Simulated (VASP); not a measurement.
Here is the system:

```xyz
3
Lattice="0.0000 2.7268 2.7268 2.7268 0.0000 2.7268 2.7268 2.7268 0.0000" Properties=species:S:1:pos:R:3 pbc="T T T"
Ca     2.7268     2.7268     5.4536
F      1.3634     1.3634     1.3634
F      4.0902     4.0902     4.0902
```

The numbers are results of r2SCAN meta-GGA, VASP's PBE PAW potentials (set 64) (plane waves; VASP), not measurements. Run with 600 eV cut-off, 6×6×6 Γ-centred mesh, Gaussian smearing of 0.050 eV, potentials Ca_sv F.

Stress in GPa, positive for a compressed cell; the cube axes lie along x, y and z, and the ions stay on their sites.

```csv
strain,σxx,σyy,σzz
none,-0.25,-0.25,-0.25
"εxx = +0.5 %, εzz = +0.5 %",-1.34,-0.74,-1.34
"εxx = -1.5 %, εyy = -1.5 %, εzz = -1.5 %",4.26,4.26,4.26
```

Question: Fit C11 and C12 to these rows, and predict the stress for εxx = +4.0 %, εyy = +4.0 %, εzz = +4.0 %.

Answer: Least squares on Δσ_i = −C11 ε_i − C12 (ε_j + ε_k) over all components shown gives C11 = 180 GPa and C12 = 60 GPa, and so σxx, σyy, σzz = -12.21, -12.21, -12.21 GPa. The run gave -8.37, -8.37, -8.37 GPa; the difference is mostly non-linear, as the crystal softens when stretched. The fit leans on the 1.5 % compression, so its C11 and C12 are effective values for these rows, higher than the small-strain constants.

Left out are shears, moved atoms, failed runs and, from the fit, strains over 2.5 %.

The compound is CaF2 in the fluorite structure.
